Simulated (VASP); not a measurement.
# From one sheet to two: 1T-PdTe2 monolayer, part 5 of 5

Aim: relax 1T-PdTe2 monolayer, place its levels against the vacuum, then find how two sheets stack and bind.

VASP 6.6.1, plane waves and PAW; the level of theory is named at each step.

So far. Step 12 (A rigid stacking): Energy at zero smearing: -26.97844 eV. Step 13 (Relaxing the bilayer): The run ended after 18 ionic steps, 0.147 eV below its first step, once the forces on the free atoms met EDIFFG = -0.015.

## Step 14: Levels and bands of the bilayer

Level of this step: PBE with D3(BJ); plane waves and PAW (Pd, Te) (VASP).

The same static run as for one sheet shows what the neighbour does to the levels.

INCAR reads:

```
SYSTEM = Te2Pd
PREC = Normal
ENCUT = 350
EDIFF = 1E-06
NELM = 120
ISMEAR = 0
SIGMA = 0.03
LREAL = .FALSE.
ALGO = Fast
GGA = PE
IVDW = 12
NBANDS = 28
LASPH = .TRUE.
LORBIT = 11
LWAVE = .FALSE.
LCHARG = .FALSE.
KPAR = 4
IDIPOL = 3
LDIPOL = .TRUE.
DIPOL = 0.5 0.5 0.5
LVHAR = .TRUE.
LVACPOTAV = .TRUE.
NEDOS = 1500
```

POSCAR reads:

```
Te2Pd
1.0
    3.9578566262      0.0000000000      0.0000000000
   -1.9789283131      3.4276043828      0.0000000000
    0.0000000000      0.0000000000     25.7273320664
Pd Te
2 4
Direct
    0.0000000000      0.0000000000      0.3949583338
    0.3333333300      0.6666666700      0.6050533193
    0.3333333300      0.6666666700      0.3393448025
    0.6666666700      0.3333333300      0.4502024460
    0.0000000000      0.0000000000      0.5500735104
    0.6666666700      0.3333333300      0.6603675880
```

KPOINTS reads:

```
Automatic mesh
0
Gamma
9 9 1
0 0 0
```

KPOINTS_OPT reads:

```
Line mode
14
Line-mode
Reciprocal
  0.00000000   0.00000000   0.00000000 GAMMA
  0.50000000   0.00000000   0.00000000 M

  0.50000000   0.00000000   0.00000000 M
  0.33333333   0.33333333   0.00000000 K

  0.33333333   0.33333333   0.00000000 K
  0.00000000   0.00000000   0.00000000 GAMMA
```

Potentials, in the order of the species: Pd and Te (PBE family, release 64).

Command:

```
$ mpirun -np 4 vasp_std
```

Log:

```text
[... set-up lines as in an earlier step ...]
 entering main loop
       N       E                     dE             d eps       ncg     rms          rms(c)
DAV:   1     0.257128848475E+03    0.25713E+03   -0.13080E+04   672   0.892E+02
DAV:   2    -0.294480007951E+01   -0.26007E+03   -0.25241E+03   888   0.199E+02
DAV:   3    -0.244518694311E+02   -0.21507E+02   -0.21052E+02   792   0.614E+01
DAV:   4    -0.251565447376E+02   -0.70468E+00   -0.70136E+00   868   0.119E+01
DAV:   5    -0.251727789354E+02   -0.16234E-01   -0.16227E-01   896   0.198E+00    0.150E+01
RMM:   6    -0.248802133932E+02    0.29257E+00   -0.30617E+00   683   0.979E+00    0.974E+00
RMM:   7    -0.249324607668E+02   -0.52247E-01   -0.20356E+00   709   0.726E+00    0.532E+00
RMM:   8    -0.253453944736E+02   -0.41293E+00   -0.10780E+00   743   0.569E+00    0.449E+00
RMM:   9    -0.245836414505E+02    0.76175E+00   -0.16563E-01   734   0.172E+00    0.653E-01
RMM:  10    -0.245764962115E+02    0.71452E-02   -0.17264E-02   780   0.587E-01    0.430E-01
RMM:  11    -0.245768472502E+02   -0.35104E-03   -0.59178E-03   775   0.342E-01    0.224E-01
RMM:  12    -0.245759561232E+02    0.89113E-03   -0.20544E-03   728   0.214E-01    0.831E-02
RMM:  13    -0.245757931823E+02    0.16294E-03   -0.49317E-04   799   0.117E-01    0.357E-02
RMM:  14    -0.245758067423E+02   -0.13560E-04   -0.11114E-04   824   0.440E-02    0.276E-02
RMM:  15    -0.245758650841E+02   -0.58342E-04   -0.55678E-05   743   0.294E-02    0.142E-02
RMM:  16    -0.245758826751E+02   -0.17591E-04   -0.13105E-05   734   0.141E-02    0.593E-03
RMM:  17    -0.245759318604E+02   -0.49185E-04   -0.65885E-06   588   0.928E-03    0.321E-03
RMM:  18    -0.245759756400E+02   -0.43780E-04   -0.51181E-06   564   0.663E-03    0.251E-03
RMM:  19    -0.245759953944E+02   -0.19754E-04   -0.18565E-06   497   0.440E-03    0.154E-03
RMM:  20    -0.245760066729E+02   -0.11279E-04   -0.15129E-06   486   0.365E-03    0.650E-04
RMM:  21    -0.245760119173E+02   -0.52444E-05   -0.38822E-07   388   0.234E-03    0.586E-04
RMM:  22    -0.245760161689E+02   -0.42516E-05   -0.40851E-07   377   0.199E-03    0.349E-04
RMM:  23    -0.245760181459E+02   -0.19770E-05   -0.95217E-08   196   0.129E-03    0.242E-04
RMM:  24    -0.245760203575E+02   -0.22116E-05   -0.52547E-08   200   0.137E-03    0.179E-04
RMM:  25    -0.245760207880E+02   -0.43052E-06   -0.10952E-08   138   0.113E-03
 [... a notice as in an earlier step ...]

   1 F= -.27128387E+02 E0= -.27126246E+02  d E =-.428269E-02
 Start KPOINTS_OPT (optional k-point list driver)
k-point batch [1-12\42]
       N       E                     dE             ncg
DAV:   1     0.130744121518E+04   -0.35225E+04      672
DAV:   2    -0.175399915915E+04   -0.30614E+04      864
DAV:   3    -0.204147691964E+04   -0.28748E+03      836
DAV:   4    -0.205137008646E+04   -0.98932E+01      848
DAV:   5    -0.205164589543E+04   -0.27581E+00      948
DAV:   6    -0.205165337000E+04   -0.74746E-02      892
DAV:   7    -0.205165371146E+04   -0.34146E-03      964
DAV:   8    -0.205165372867E+04   -0.17213E-04      832
DAV:   9    -0.205165372946E+04   -0.79175E-06      564
[...]
k-point batch [37-42\42]
       N       E                     dE             ncg
DAV:   1     0.588281805359E+04    0.23863E+02      336
DAV:   2     0.435951315296E+04   -0.15233E+04      436
DAV:   3     0.421302850180E+04   -0.14648E+03      428
DAV:   4     0.420745423263E+04   -0.55743E+01      428
DAV:   5     0.420728627263E+04   -0.16796E+00      468
DAV:   6     0.420728098593E+04   -0.52867E-02      444
DAV:   7     0.420728074251E+04   -0.24341E-03      468
DAV:   8     0.420728072848E+04   -0.14029E-04      452
DAV:   9     0.420728072783E+04   -0.65128E-06      324
```

It took 26 s on 4 MPI ranks of Intel Xeon 6975P-C (Granite Rapids), shared host; peak memory 1.1 GiB; 98 s of CPU time.

Parts of OUTCAR (step 14):

```text
   NELECT =      44.0000    total number of electrons

 dipolmoment           0.000000      0.000000     -0.000519 electrons x Angstroem

 E-fermi :   0.7947

 k-point     1 :       0.0000    0.0000    0.0000
  band No.  band energies     occupation
    ...
     15      -1.6577      2.00000
     16      -1.1347      2.00000
     17      -0.5439      2.00000
     18       0.4256      2.00000
     19       0.4256      2.00000
     20       0.9024      0.00000
     21       0.9024      0.00000
     22       1.3891      0.00000
     23       2.2325      0.00000
     24       2.2325      0.00000
    ...

 Edisp (eV)   -2.55237

  Total      -0.16108    -0.16108    -0.38735    -0.00000    -0.00000     0.00000
  in kB      -0.73944    -0.73944    -1.77815    -0.00000    -0.00000     0.00000
  external pressure =       -1.09 kB  Pullay stress =        0.00 kB

 POSITION                                       TOTAL-FORCE (eV/Angst)
 -----------------------------------------------------------------------------------
      0.00000      0.00000     10.16122         0.000000     -0.000000      0.010312
     -0.00000      2.28507     15.56641         0.000000      0.000000     -0.004551
     -0.00000      2.28507      8.73044        -0.000000     -0.000000      0.014026
      1.97893      1.14253     11.58251        -0.000000     -0.000000      0.001203
      0.00000      0.00000     14.15192         0.000000     -0.000000     -0.012582
      1.97893      1.14253     16.98950         0.000000     -0.000000     -0.008409
 -----------------------------------------------------------------------------------
    total drift:                                0.000003      0.000001     -0.000946

  FREE ENERGIE OF THE ION-ELECTRON SYSTEM (eV)
  ---------------------------------------------------
  free  energy   TOTEN  =       -27.1283868991 eV

  energy  without entropy=      -27.1241042090  energy(sigma->0) =      -27.12624555

 vacuum level on the upper side and lower side of the slab         5.357         5.363

[... 7 parts as in an earlier step ...]

[... 10 further parts left out ...]
```

This step gave:

```yaml
electronic_cycles: 25
fermi_energy: 0.7947 eV
dipole_moment: 0, 0, -5.19e-4 e·Å
vacuum_levels: 5.357, 5.363 eV
work_functions_of_the_upper_and_lower_face: 4.562, 4.568 eV
```

The electronic bands at the labelled points (eV, zero at the Fermi level; # counts the bands kept):

```tsv
point	#15	#16	#17	#18	#19	#20	#21	#22
Γ	-0.37	0.11	0.11	0.59	1.44	1.44	1.81	1.81
0.46 of the way	-1.12	-0.84	-0.57	-0.54	0.08	1.03	1.36	1.71
M	-2.40	-2.06	-1.84	-1.58	0.88	0.88	1.22	1.80
0.46 of the way	-2.11	-2.06	-1.75	-1.58	0.22	0.69	1.00	1.43
K	-2.40	-1.97	-1.82	-1.72	-0.06	0.41	0.50	1.33
0.54 of the way	-1.51	-1.25	-0.61	-0.46	0.28	0.63	0.91	1.70
Γ	-0.37	0.11	0.11	0.59	1.44	1.44	1.81	1.81
```

Of the projections kept (Pd, Te), the largest for each band there; the rest of the weight can lie on other orbitals:

```tsv
point	#15	#16	#17	#18	#19	#20	#21	#22
Γ	Te 0.88	Te 0.88	Te 0.88	Te 0.91	Te 0.64	Te 0.64	Te 0.63	Te 0.63
M	Te 0.78	Te 0.78	Te 0.78	Te 0.78	Te 0.52	Te 0.60	Te 0.59	Te 0.65
K	Pd 0.82	Pd 0.67	Pd 0.65	Pd 0.58	Pd 0.52	Te 0.56	Te 0.58	Te 0.66
Γ	Te 0.88	Te 0.88	Te 0.88	Te 0.91	Te 0.64	Te 0.64	Te 0.63	Te 0.63
```

Zero at the Fermi level. Planar average of the electrostatic potential against height:

```tsv
height (Å)	planar average of the electrostatic potential (eV)
0.0	4.57
0.5	4.57
1.0	4.57
1.5	4.57
2.0	4.57
2.5	4.57
3.0	4.57
3.5	4.57
4.0	4.57
4.5	4.57
5.0	4.57
5.5	4.56
6.0	4.54
6.5	4.45
7.0	4.11
7.5	2.80
8.0	-3.07
8.5	-12.6
9.0	-13.0
9.5	-8.01
10.0	-9.42
10.5	-8.65
11.0	-9.61
11.5	-14.3
12.0	-10.1
12.5	-0.453
13.0	1.22
13.5	-5.17
14.0	-13.6
14.5	-12.3
15.0	-8.13
15.5	-9.72
16.0	-8.14
16.5	-10.5
17.0	-14.2
17.5	-7.90
18.0	1.41
18.5	3.72
19.0	4.34
19.5	4.50
20.0	4.55
20.5	4.56
21.0	4.56
21.5	4.56
22.0	4.56
22.5	4.56
23.0	4.56
23.5	4.56
24.0	4.56
24.5	4.56
25.0	4.56
25.5	4.56
```

Density of states in the PAW spheres, an atom over height of the layer and energy from the Fermi level.

Ten even steps from '0' (0.00 states/eV) to '9' (3.56 states/eV), each cell a mean:
```
121111
010000
000000
000000
111111
121121
121131
030020
050050
080080
080070
190091
150151
181171
151161
021120
010010
000000
000000
000000
000000
000000
```
Columns: height of the layer (Å) from 8.7 to 17 (not evenly spaced); rows upwards: energy from the Fermi level (eV) from -7.9 to 0.5.

The map of layer states is cut here 0.5 eV above the Fermi level, so it leaves out the states above that.

The vacuum level lies 4.56 eV above the Fermi level at the upper face; both faces agree, as the slab has next to no dipole.

The program found no field-free point at its default tolerance, but its printed level agrees with the flat part of the planar average.

On this mesh the fine structure of the density of states is sampling noise, and high empty states may be cut by the number of bands.

## Step 15: Putting the energies together

This step: monolayer and bilayer, PBE + D3(BJ); plane waves and PAW (VASP 6.6.1).

No new run; the numbers come from the runs before.

Numbers from this step:

```
polarisability per area of the slab or monolayer : 0.4461 Å
gap with spin orbit                              : 0 eV
binding energy                                   : -51.11 meV/Å²
interlayer gap                                   : 2.569 Å
bilayer gap                                      : 0 eV
bilayer level below vacuum                       : 4.562 eV
lattice a                                        : 3.958 Å
lattice b                                        : 3.958 Å
thickness                                        : 2.814 Å
monolayer gap                                    : 0.1246 eV
ionisation potential at the upper face           : 4.462 eV
```

VASP counts both for electrons: a positive EFIELD is a field along -c, and a positive dipole, in electrons times A, points along -c. Field, by row:

```tsv
EFIELD (eV/Å)	dipole along z of the monolayer (e Å)	energy change of the monolayer (eV)
-0.1	-0.04203	-0.002105
0	0	0
0.1	0.04202	-0.002104
```

Rigid sheets, 3.1 Å apart. Stackings, by row:

```tsv
stacking	energy above the lowest (meV/Å²)
turned by 180 degrees, shift 0.33 0.67	0
same orientation, shift 0.00 0.00	2.085
same orientation, shift 0.67 0.33	3.292
same orientation, shift 0.33 0.67	3.888
turned by 180 degrees, shift 0.00 0.00	12.26
```

The polarisability is the slope of the dipole against the field, as a volume for each unit of area.

## Step 16: Outcome

```yaml
lattice_a: 3.96 Å
monolayer_gap: 0.125 eV
gap_with_spin_orbit: 0 eV
binding_energy: -51.1 meV/Å²
interlayer_gap: 2.57 Å
bilayer_gap: 0 eV
polarisability_per_area_of_the_slab_or_monolayer: 0.446 Å
```

What this shows: The monolayer relaxes to a = 3.958 Å and has a gap of 0.12 eV (0.00 eV with spin-orbit coupling). The ionisation potential is 4.46 eV at both faces. Of 5 rigid stackings the lowest has the upper sheet turned by 180 degrees and shifted by (0.33, 0.67) in cell vectors, and the highest lies 12.3 meV/Å² above it. Relaxed, the sheets lie 2.57 Å apart and bind by 51.1 meV/Å². The next stacking lies close, and only the lowest was relaxed, so the order could change. The second sheet narrows the gap, to 0.00 eV. So short a gap and so strong a binding mean chemical bonds between the sheets, not a van der Waals contact. All runs are without spin polarisation. The bilayer keeps the monolayer's lattice, and only high-symmetry stackings were tried. Semilocal gaps are too small. Levels against the vacuum, binding and the bilayer's gap are without spin-orbit coupling.

[Lines on the potential files, build, host, timing and source positions are cut from VASP's logs without a mark.]

[Logs are printed without paths, hosts, clocks, repeated set-up lines and the standing remarks that a program may print on its own settings, such as how far it seeks lower states.]

[Hosts, paths, dates, database ids (printed as entryN), source tags and the programs' standing remarks are cut or masked in the printed files.]

[Runs that stopped without an error message from VASP are left out.]

[In band tables of VASP the shares of atoms and orbitals are scaled to a sum of 1 inside the atoms' spheres.]
